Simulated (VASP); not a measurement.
# AgF (P6_3mc) in VASP: single point with r2SCAN

Aim: the single point of AgF with r2SCAN.

Program: VASP 6.6.1. These are calculated values, not measurements. Logs are shortened: lines on timing, memory, paths and dates and some standing lists are left out, and cuts for length are marked.

## (1) The cell of the first run

It takes space group P6_3mc (No. 186, hexagonal). The conventional cell has a = 3.086 Å, b = 3.086 Å, c = 7.444 Å, α = 90.00°, β = 90.00°, γ = 120.00°. Within 2.8 Å of Ag (site symmetry 3m) lie 4 F at 2.15 to 2.38 Å. Within 2.8 Å of F (site symmetry 3m) lie 4 Ag at 2.15 to 2.38 Å.

## (2) Single point, r2SCAN

The input, POSCAR:

```
AgF
1.0
    3.0859288886      0.0000000000      0.0000000000
   -1.5429644443      2.6724928118      0.0000000000
    0.0000000000      0.0000000000      7.4438726084
Ag F
2 2
Direct
    0.3333333333      0.6666666667      0.0432209601
    0.6666666667      0.3333333333      0.5432209601
    0.3333333333      0.6666666667      0.3317790399
    0.6666666667      0.3333333333      0.8317790399
```

The input, INCAR.step1:

```
SYSTEM = AgF
ALGO = Normal
EDIFF = 1E-5
ENCUT = 770
GGA = PE
GGA_COMPAT = .FALSE.
ISMEAR = 0
LASPH = .TRUE.
LCHARG = .FALSE.
LREAL = .FALSE.
LWAVE = .TRUE.
NBANDS = 34
NELM = 120
PREC = Accurate
SIGMA = 0.5
```

The input, INCAR.step2:

```
SYSTEM = AgF
ALGO = Normal
EDIFF = 1E-6
ENCUT = 770
GGA_COMPAT = .FALSE.
ISIF = 2
ISMEAR = 0
ISTART = 1
LASPH = .TRUE.
LCHARG = .FALSE.
LMIXTAU = .TRUE.
LREAL = .FALSE.
LWAVE = .FALSE.
METAGGA = R2SCAN
NBANDS = 34
NELM = 120
PREC = Accurate
SIGMA = 0.5
```

The input, KPOINTS:

```
k-points
0
G
  6 6 2
  0 0 0
```

Potentials or basis: VASP PAW PBE potentials, release 64 (Ag_sv_GW, F).

Run with:

```console
cat potpaw_PBE.64/Ag_sv_GW/POTCAR potpaw_PBE.64/F/POTCAR > POTCAR
cp INCAR.step1 INCAR
mpirun -np 1 vasp_std > vasp.out
cp INCAR.step2 INCAR
mpirun -np 1 vasp_std > vasp.out
```

OUTCAR:

```text
SYSTEM = AgF
   EDIFF = 1E-6
   ENCUT = 770
   ISIF = 2
   ISMEAR = 0
   ISTART = 1
   LASPH = .TRUE.
   LREAL = .FALSE.
   METAGGA = R2SCAN
   NELM = 120
   PREC = Accurate

 ion  position               nearest neighbor table
   1  0.333  0.667  0.043-   3 2.15
   2  0.667  0.333  0.543-   4 2.15
   3  0.333  0.667  0.332-   1 2.15
   4  0.667  0.333  0.832-   2 2.15

  LATTYP: Found a hexagonal cell.
 ALAT       =     3.0859288886
 C/A-ratio  =     2.4121983614

  Lattice vectors:

 A1 = (   3.0859288886,   0.0000000000,   0.0000000000)
 A2 = (  -1.5429644443,   2.6724928118,   0.0000000000)
 A3 = (   0.0000000000,   0.0000000000,   7.4438726084)

Analysis of symmetry for initial positions (statically):
=====================================================================
 Subroutine PRICEL returns:
 Original cell was already a primitive cell.

 Routine SETGRP: Setting up the symmetry group for a
 hexagonal supercell.

 Subroutine GETGRP returns: Found 12 space group operations
 (whereof  6 operations were pure point group operations)
 out of a pool of 24 trial point group operations.

The static configuration has the point symmetry C_3v.
 The point group associated with its full space group is C_6v.

Analysis of symmetry for dynamics (positions and initial velocities):
=====================================================================
 Subroutine PRICEL returns:
 Original cell was already a primitive cell.

 Routine SETGRP: Setting up the symmetry group for a
 hexagonal supercell.

 Subroutine GETGRP returns: Found 12 space group operations
 (whereof  6 operations were pure point group operations)
 out of a pool of 24 trial point group operations.

The dynamic configuration has the point symmetry C_3v.
 The point group associated with its full space group is C_6v.

 Subroutine INISYM returns: Found 12 space group operations
 (whereof  6 operations are pure point group operations),
 and found     1 'primitive' translations

----------------------------------------------------------------------------------------

                                     Primitive cell

  volume of cell :      61.3905

  direct lattice vectors                    reciprocal lattice vectors
     3.085928889  0.000000000  0.000000000     0.324051537  0.187091242  0.000000000
[... 77 lines left out ...]
   ENCUT  =  770.0 eV  56.59 Ry    7.52 a.u.   6.98  6.98 16.84*2*pi/ulx,y,z
   NELM   =    120;   NELMIN=  2; NELMDL=  0     # of ELM steps
   EDIFF  = 0.1E-05   stopping-criterion for ELM
   LREAL  =      F    real-space projection
   EDIFFG = 0.1E-04   stopping-criterion for IOM
   NSW    =      0    number of steps for IOM
   IBRION =     -1    ionic relax: 0-MD 1-quasi-New 2-CG
   NFREE  =      0    steps in history (QN), initial steepest desc. (CG)
   ISIF   =      2    stress and relaxation
   ISYM   =      2    0-nonsym 1-usesym 2-fastsym
   POTIM  = 0.5000    time-step for ionic-motion
   TEBEG  =    0.0;   TEEND  =   0.0 temperature during run
   PSTRESS=    0.0 pullay stress
   NELECT =      52.0000    total number of electrons
   NUPDOWN=      -1.0000    fix difference up-down
   EMIN   =  10.00;   EMAX   =-10.00  energy-range for DOS
   EFERMI =   0.00;   METHOD = LEGACY
   ISMEAR =     0;   SIGMA  =   0.50  broadening in eV -4-tet -1-fermi 0-gaus
   EFERMI_NEDOS =   21; number of points for ismear=-14 and -15
   IALGO  =     38    algorithm
   IMIX   =      4    mixing-type and parameters
     AMIX     =   0.40;   BMIX     =  1.00
     AMIX_MAG =   1.60;   BMIX_MAG =  1.00
  volume/ion in A,a.u.               =      15.35       103.57
  Fermi-wavevector in a.u.,A,eV,Ry     =   1.548967  2.927123 32.644439  2.399299
  Thomas-Fermi vector in A             =   2.653841
   LORBIT       =      0    0 simple, 1 ext, 2 COOP (PROOUT), +10 PAW based schemes
   METAGGA = R2SCAN    functional components
   LHFCALC =     F    Hartree Fock is set to
   AEXX    =    0.0000 exact exchange contribution
   IVDW    =     0    specifies the selected vdW correction
   LEPSILON=     F    determine dielectric tensor
   LRPA    =     F    only Hartree local field effects (RPA)
 non-spin polarized calculation
 Gauss-broadening in eV      SIGMA  =   0.50
  energy-cutoff  :      770.00
  volume of cell :       61.39
 maximum number of plane-waves:      3000
 NGX is ok and might be reduce to    28
   NGX = 13   NGY = 13   NGZ = 33

 number of electron      51.9999998 magnetization

 Free energy of the ion-electron system (eV)
  ---------------------------------------------------
  ext. energy  EPLUGINS =         0.00000000
  ---------------------------------------------------
  free energy    TOTEN  =       -49.10634733 eV

  energy without entropy =      -49.08289560  energy(sigma->0) =      -49.09462146

 E-fermi :   2.3257     XC(G=0): -11.1698

 val. band max:        1.6029288659   @ k =   0.3333   0.1667   0.0000
 cond. band min:       2.3532269058   @ k =   0.0000   0.0000   0.0000
 fundamental gap:      0.7502980399
 Fermi energy:         2.3256752576

 k-point     1 :       0.0000    0.0000    0.0000
  band No.  band energies     occupation
      1     -90.2296      2.00000
      2     -90.2296      2.00000
      3     -52.8907      2.00000
      4     -52.8907      2.00000
      5     -52.8906      2.00000
      6     -52.8906      2.00000
[... 507 lines left out ...]
     33      16.6435      0.00000
     34      16.6436      0.00000

------------------------ aborting loop because EDIFF is reached ----------------------------------------

  FORCE on cell =-STRESS in cart. coord.  units (eV):
  Direction    XX          YY          ZZ          XY          YZ          ZX
  --------------------------------------------------------------------------------------
  -------------------------------------------------------------------------------------
  Total       -0.1243475     -0.1243475     -0.1001585      0.0000000      0.0000000      0.0000000
  in kB       -3.2452367     -3.2452367     -2.6139494      0.0000000      0.0000000      0.0000000
  external PRESSURE =      -3.0348076 kB  Pullay stress =       0.0000000 kB

 VOLUME and BASIS-vectors are now :
 -----------------------------------------------------------------------------
  energy-cutoff  :      770.00
  volume of cell :       61.39
      direct lattice vectors                 reciprocal lattice vectors
     3.085928889  0.000000000  0.000000000     0.324051537  0.187091242  0.000000000
    -1.542964444  2.672492812  0.000000000     0.000000000  0.374182484  0.000000000
     0.000000000  0.000000000  7.443872608     0.000000000  0.000000000  0.134338677

 POSITION                                       TOTAL-FORCE (eV/Angst)
 -----------------------------------------------------------------------------------
     -0.00000      1.78166      0.32173        -0.000000      0.000000     -0.007675
      1.54296      0.89083      4.04367         0.000000      0.000000     -0.007675
     -0.00000      1.78166      2.46972        -0.000000      0.000000      0.007675
      1.54296      0.89083      6.19166        -0.000000      0.000000      0.007675
 -----------------------------------------------------------------------------------
    total drift:                               -0.000001      0.000000     -0.002284

  FREE ENERGIE OF THE ION-ELECTRON SYSTEM (eV)
  ---------------------------------------------------
  free  energy   TOTEN  =       -49.1063473267 eV

  energy  without entropy=      -49.0828955960  energy(sigma->0) =      -49.09462146
```

OSZICAR.step1:

```text
N       E                     dE             d eps       ncg     rms          rms(c)
DAV:   1     0.127747641378E+04    0.12775E+04   -0.38220E+04   992   0.233E+03
DAV:   2     0.113749014902E+03   -0.11637E+04   -0.10954E+04   952   0.916E+02
DAV:   3    -0.882922636087E+01   -0.12258E+03   -0.11712E+03  1522   0.326E+02
DAV:   4    -0.142363489335E+02   -0.54071E+01   -0.53182E+01  1480   0.714E+01
DAV:   5    -0.143044140524E+02   -0.68065E-01   -0.67904E-01  1416   0.814E+00    0.132E+01
DAV:   6    -0.909248172321E+01    0.52119E+01   -0.22680E+01  1454   0.675E+01    0.712E+00
DAV:   7    -0.869922961855E+01    0.39325E+00   -0.15542E+00  1342   0.258E+01    0.334E+00
DAV:   8    -0.857796090551E+01    0.12127E+00   -0.57472E-01  1292   0.997E+00    0.796E-01
DAV:   9    -0.856795852261E+01    0.10002E-01   -0.44530E-02  1504   0.455E+00    0.208E-01
DAV:  10    -0.856881462965E+01   -0.85611E-03   -0.47818E-03  1148   0.586E-01    0.825E-02
DAV:  11    -0.856881833732E+01   -0.37077E-05   -0.21973E-04  1440   0.251E-01    0.265E-02
DAV:  12    -0.856881516478E+01    0.31725E-05   -0.55299E-05  1058   0.806E-02
   1 F= -.85688152E+01 E0= -.85449789E+01  d E =-.476725E-01
```

Wall time 2.7 min (1 thread of Intel Xeon Platinum 8375C at 2.90GHz (Ice Lake), shared host); peak memory 0.26 GiB.

Results:

```
Free energy            : -49.1063 eV
Pressure               : -0.3 GPa
Largest force          : 0.008 eV/Å
Band gap on the k mesh : 0.75 eV (least direct gap 1.19 eV)
```

Forces in eV/Å, atoms in the order of the input:
```
Ag   0.000  0.000 -0.008
Ag   0.000  0.000 -0.008
F    0.000  0.000  0.008
F    0.000  0.000  0.008
```

Caveat: the k points lie up to 0.42 Å⁻¹ apart; so wide a smearing shifts energies and pressures; the structure was generated, so it needn't be the stable form of AgF; semilocal functionals underestimate gaps, and a narrow one can read as zero; the PAW data sets were made with another functional, which shifts forces and pressure a little. A k mesh can miss the band edges.
